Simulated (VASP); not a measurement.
A 71-atom supercell of ZnO (wurtzite) holds Al on the Zn site with a neighbouring O vacancy in charge state +0. It is relaxed twice, with the total moment held at 1 and at 3 μB. Method: PBE GGA, VASP's PBE PAW potentials (set 64) (plane waves; VASP 6.6.1). Settings: PREC = Normal, LREAL = Auto, ISYM = 0, EDIFF = 1E-5, 400 eV cut-off, 1×1×1 Γ-centred mesh, Gaussian smearing of 0.050 eV, potentials Zn O Al.

The supercell is sampled at Γ alone, which is coarse: total energies, pressure and levels can be off, energies of defects by several tenths of an eV.

Q: Which spin state lies lower, and by how much?

A: The state with 1 μB lies lower, by 2.85 eV.

The cell is a supercell with a defect, built from ZnO (wurtzite).
